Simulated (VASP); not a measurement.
Here is the system:

```yaml
crystal:
  lattice:
    - [3.79137, 0.00000, 0.00000]
    - [0.00000, 3.79137, 0.00000]
    - [0.00000, 0.00000, 3.79137]
  atoms:
    - { symbol: Sr, position: [0.00000, 0.00000, 0.00000] }
    - { symbol: Al, position: [0.50000, 0.50000, 0.50000] }
    - { symbol: O, position: [0.50000, 0.50000, 0.00000] }
    - { symbol: O, position: [0.00000, 0.50000, 0.50000] }
    - { symbol: O, position: [0.50000, 0.00000, 0.50000] }
```

Method: PBEsol GGA, VASP's PBE PAW potentials (set 64) (plane waves; VASP 6.6.1). Settings: 520 eV cut-off, Gaussian smearing of 0.050 eV, potentials Sr_sv Al O.

The run has a spin-polarised start. Other spin orders were not tried in this run.

Problem. Estimate the cell moment, band gap (along the path) with the smallest direct gap where there is one.

Solution. 
```json
{
  "band gap (along the path)": "none (metal, semimetal or under 0.01 eV)",
  "cell_moment": "0.90 μB"
}
```

Total energies compare only between runs with the same potentials, cut-off and functional.

The structure comes from a computed database's SrAlO3 entry (Pm-3m); how it stands against other phases isn't given here. It was relaxed first.
